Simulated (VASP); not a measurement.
These are PBEsol GGA, VASP's PBE PAW potentials (set 64) (plane waves; VASP 6.6.1) values and carry that method's errors.

The input files of a VASP run:

File KPOINTS:
```
Automatic mesh
0
Gamma
5 5 1
0 0 0
```

INCAR:
```
SYSTEM=K(111) slab
PREC=Normal; ENCUT=400; LREAL=.FALSE.
LASPH=.TRUE.
EDIFF=1E-5; NELM=100; NELMIN=4
ALGO=Normal
ISMEAR=1; SIGMA=0.1
GGA=PS
IBRION=2; NSW=50; ISIF=2
EDIFFG=-0.03
LWAVE=.TRUE.; LCHARG=.FALSE.
DIPOL=0.5 0.5 0.5
LDIPOL=.TRUE.; IDIPOL=3
```

**POSCAR**
```
K(111) slab
1
    7.3676091111     0.0000000000     0.0000000000
   -3.6838045555     6.3805363995     0.0000000000
   -0.0000000000     0.0000000000    23.8236853174
K
6
Direct
  0.3333330000   0.6666670000   0.3421840000
  0.0000000000   0.0000000000   0.4053100000
  0.6666670000   0.3333330000   0.4684370000
  0.3333330000   0.6666670000   0.5315630000
  0.0000000000   0.0000000000   0.5946900000
  0.6666670000   0.3333330000   0.6578160000
```

POTCAR, in this order: K_sv (PBE.64 set). Program: vasp_std.

What VASP printed:

**OSZICAR**
```
       N       E                     dE             d eps       ncg     rms          rms(c)
DAV:   1     0.348246381802E+03    0.34825E+03   -0.19337E+04   440   0.963E+02
DAV:   2     0.403483846881E+02   -0.30790E+03   -0.30582E+03   408   0.266E+02
DAV:   3    -0.432639123434E+01   -0.44675E+02   -0.44454E+02   456   0.713E+01
DAV:   4    -0.620909946815E+01   -0.18827E+01   -0.18809E+01   408   0.217E+01
DAV:   5    -0.632846994693E+01   -0.11937E+00   -0.11937E+00   584   0.385E+00    0.561E+00
DAV:   6    -0.592693427570E+01    0.40154E+00   -0.84262E-01   352   0.256E+00    0.275E+00
DAV:   7    -0.584195414119E+01    0.84980E-01   -0.60741E-01   368   0.152E+00    0.826E-01
DAV:   8    -0.583881092527E+01    0.31432E-02   -0.96284E-02   360   0.101E+00    0.369E-01
DAV:   9    -0.583572026887E+01    0.30907E-02   -0.10339E-02   408   0.327E-01    0.152E-01
DAV:  10    -0.583697041692E+01   -0.12501E-02   -0.27765E-03   392   0.279E-01    0.761E-02
DAV:  11    -0.583829016671E+01   -0.13197E-02   -0.14338E-03   320   0.144E-01    0.468E-02
DAV:  12    -0.583927922935E+01   -0.98906E-03   -0.89138E-04   352   0.848E-02    0.319E-02
DAV:  13    -0.584024612769E+01   -0.96690E-03   -0.63644E-04   288   0.589E-02    0.176E-02
DAV:  14    -0.584056964687E+01   -0.32352E-03   -0.22366E-04   248   0.279E-02    0.958E-03
DAV:  15    -0.584062979687E+01   -0.60150E-04   -0.73454E-05   200   0.192E-02    0.860E-03
DAV:  16    -0.584066031788E+01   -0.30521E-04   -0.13893E-05   224   0.104E-02    0.420E-03
DAV:  17    -0.584066335218E+01   -0.30343E-05   -0.16279E-05   200   0.810E-03
   1 F= -.58406634E+01 E0= -.58360686E+01  d E =-.584066E+01
       N       E                     dE             d eps       ncg     rms          rms(c)
DAV:   1    -0.584102105134E+01   -0.36073E-03   -0.56866E-02   320   0.121E+00    0.358E-02
DAV:   2    -0.584113910075E+01   -0.11805E-03   -0.11858E-03   360   0.219E-01    0.147E-02
DAV:   3    -0.584114969213E+01   -0.10591E-04   -0.76183E-05   432   0.310E-02    0.103E-02
DAV:   4    -0.584115369530E+01   -0.40032E-05   -0.10743E-06   160   0.683E-03
   2 F= -.58411537E+01 E0= -.58365577E+01  d E =-.490343E-03
       N       E                     dE             d eps       ncg     rms          rms(c)
DAV:   1    -0.584147060937E+01   -0.32092E-03   -0.50866E-01   320   0.361E+00    0.106E-01
DAV:   2    -0.584243595876E+01   -0.96535E-03   -0.10554E-02   360   0.656E-01    0.448E-02
DAV:   3    -0.584248039067E+01   -0.44432E-04   -0.67528E-04   488   0.910E-02    0.317E-02
DAV:   4    -0.584248184960E+01   -0.14589E-05   -0.49050E-06   216   0.168E-02
   3 F= -.58424818E+01 E0= -.58379036E+01  d E =-.181850E-02
       N       E                     dE             d eps       ncg     rms          rms(c)
DAV:   1    -0.584104922357E+01    0.14312E-02   -0.20313E+00   320   0.722E+00    0.212E-01
DAV:   2    -0.584487650583E+01   -0.38273E-02   -0.42062E-02   360   0.131E+00    0.896E-02
DAV:   3    -0.584504796960E+01   -0.17146E-03   -0.26590E-03   488   0.180E-01    0.633E-02
DAV:   4    -0.584504432300E+01    0.36466E-05   -0.21881E-05   304   0.338E-02
   4 F= -.58450443E+01 E0= -.58405122E+01  d E =-.438097E-02
       N       E                     dE             d eps       ncg     rms          rms(c)
DAV:   1    -0.583386100889E+01    0.11187E-01   -0.81336E+00   320   0.144E+01    0.423E-01
DAV:   2    -0.584921371968E+01   -0.15353E-01   -0.16868E-01   360   0.263E+00    0.180E-01
DAV:   3    -0.584985993574E+01   -0.64622E-03   -0.10490E-02   488   0.359E-01    0.128E-01
DAV:   4    -0.584986192816E+01   -0.19924E-05   -0.96001E-05   384   0.693E-02
   5 F= -.58498619E+01 E0= -.58454502E+01  d E =-.919858E-02
       N       E                     dE             d eps       ncg     rms          rms(c)
DAV:   1    -0.579352389870E+01    0.56336E-01   -0.32666E+01   320   0.289E+01    0.835E-01
DAV:   2    -0.585577657473E+01   -0.62253E-01   -0.68114E-01   360   0.528E+00    0.366E-01
DAV:   3    -0.585834693971E+01   -0.25704E-02   -0.40084E-02   488   0.711E-01    0.264E-01
DAV:   4    -0.585819689089E+01    0.15005E-03   -0.43544E-04   384   0.146E-01    0.181E-01
DAV:   5    -0.585806952812E+01    0.12736E-03   -0.63330E-04   344   0.182E-01    0.736E-02
DAV:   6    -0.585810224253E+01   -0.32714E-04   -0.14281E-04   480   0.549E-02    0.542E-02
DAV:   7    -0.585812488892E+01   -0.22646E-04   -0.10879E-05   216   0.175E-02    0.307E-02
DAV:   8    -0.585814345093E+01   -0.18562E-04   -0.12319E-05   240   0.148E-02    0.106E-02
DAV:   9    -0.585814517656E+01   -0.17256E-05   -0.31501E-06   232   0.116E-02
   6 F= -.58581452E+01 E0= -.58540070E+01  d E =-.174818E-01
       N       E                     dE             d eps       ncg     rms          rms(c)
DAV:   1    -0.559727133530E+01    0.26087E+00   -0.13286E+02   320   0.584E+01    0.168E+00
DAV:   2    -0.586049313025E+01   -0.26322E+00   -0.28732E+00   360   0.107E+01    0.722E-01
DAV:   3    -0.586994174066E+01   -0.94486E-02   -0.14628E-01   488   0.138E+00    0.529E-01
DAV:   4    -0.586895006157E+01    0.99168E-03   -0.22205E-03   392   0.330E-01    0.357E-01
DAV:   5    -0.586829440567E+01    0.65566E-03   -0.15561E-03   344   0.284E-01    0.199E-01
DAV:   6    -0.586831437576E+01   -0.19970E-04   -0.43246E-04   504   0.102E-01    0.139E-01
DAV:   7    -0.586832053726E+01   -0.61615E-05   -0.16087E-04   352   0.906E-02    0.555E-02
DAV:   8    -0.586836179350E+01   -0.41256E-04   -0.14591E-04   464   0.443E-02    0.151E-02
DAV:   9    -0.586836719778E+01   -0.54043E-05   -0.70608E-06   288   0.129E-02
   7 F= -.58683672E+01 E0= -.58644069E+01  d E =-.277038E-01
       N       E                     dE             d eps       ncg     rms          rms(c)
DAV:   1    -0.580653388969E+01    0.61828E-01   -0.31647E+01   320   0.283E+01    0.837E-01
DAV:   2    -0.586736519488E+01   -0.60831E-01   -0.66400E-01   360   0.517E+00    0.348E-01
DAV:   3    -0.586997537118E+01   -0.26102E-02   -0.39370E-02   496   0.694E-01    0.252E-01
DAV:   4    -0.586982110669E+01    0.15426E-03   -0.38885E-04   384   0.137E-01    0.177E-01
DAV:   5    -0.586966614653E+01    0.15496E-03   -0.54568E-04   344   0.171E-01    0.776E-02
DAV:   6    -0.586969420769E+01   -0.28061E-04   -0.12997E-04   472   0.524E-02    0.580E-02
DAV:   7    -0.586970631179E+01   -0.12104E-04   -0.91342E-06   216   0.191E-02    0.347E-02
DAV:   8    -0.586972344029E+01   -0.17129E-04   -0.12156E-05   224   0.128E-02    0.110E-02
DAV:   9    -0.586972601763E+01   -0.25773E-05   -0.47903E-06   256   0.138E-02
   8 F= -.58697260E+01 E0= -.58655216E+01  d E =-.290627E-01
```

**OUTCAR**
```
------------------------ aborting loop because EDIFF is reached ----------------------------------------
  FORCE on cell =-STRESS in cart. coord.  units (eV):
  Direction    XX          YY          ZZ          XY          YZ          ZX
  --------------------------------------------------------------------------------------
  Total        0.0367556      0.0367556     -0.2160985      0.0000000      0.0000000      0.0000000
  in kB        0.0525825      0.0525825     -0.3091503      0.0000000      0.0000000      0.0000000
  external PRESSURE =      -0.0679951 kB  Pullay stress =       0.0000000 kB
  volume of cell :     1119.93
      direct lattice vectors                 reciprocal lattice vectors
     7.367609111  0.000000000  0.000000000     0.135729242  0.078363318  0.000000000
    -3.683804556  6.380536400  0.000000000     0.000000000  0.156726635  0.000000000
     0.000000000  0.000000000 23.823685317     0.000000000  0.000000000  0.041975034
 POSITION                                       TOTAL-FORCE (eV/Angst)
 -----------------------------------------------------------------------------------
     -0.00000      4.25369      8.40483         0.000000      0.000000      0.027423
     -3.68380      6.38054      9.76522         0.000000     -0.000000     -0.012933
      3.68381      2.12684     10.89365         0.000000     -0.000000      0.021337
     -0.00000      4.25369     12.93003        -0.000000      0.000000     -0.021337
      0.00000      0.00000     14.05847         0.000000      0.000000      0.012933
      3.68381      2.12684     15.41886        -0.000000      0.000000     -0.027423
 -----------------------------------------------------------------------------------
    total drift:                                0.000000      0.000000      0.000000
  FREE ENERGIE OF THE ION-ELECTRON SYSTEM (eV)
  ---------------------------------------------------
  free  energy   TOTEN  =        -5.8697260176 eV

  energy  without entropy=       -5.8571127510  energy(sigma->0) =       -5.86552160

 reached required accuracy - stopping structural energy minimisation
```
(Selected blocks of OUTCAR.)

**CONTCAR**
```
K(111) slab
   1.00000000000000
     7.3676091111000002    0.0000000000000000    0.0000000000000000
    -3.6838045555000001    6.3805363995000004    0.0000000000000000
     0.0000000000000000    0.0000000000000000   23.8236853173999990
  K
     6
Direct
     0.3333330000000032    0.6666669999999968    0.3527929814430567
     0.0000000000000000    1.0000000000000000    0.4098953614688374
     0.6666669999999968    0.3333330000000032    0.4572614930041846
     0.3333330000000032    0.6666669999999968    0.5427385069958155
     0.0000000000000000    0.0000000000000000    0.5901046385311626
     0.6666669999999968    0.3333330000000032    0.6472070185569433
```

The cell is a thin slab with vacuum, built from K (bcc): (111) face. Its middle spacing opens widely in the relaxation, so these six layers have no bulk-like centre, and the forces stop only just under the loose limit of 0.03 eV/Å. The final positions are therefore no converged relaxation of a thick crystal's (111) surface.
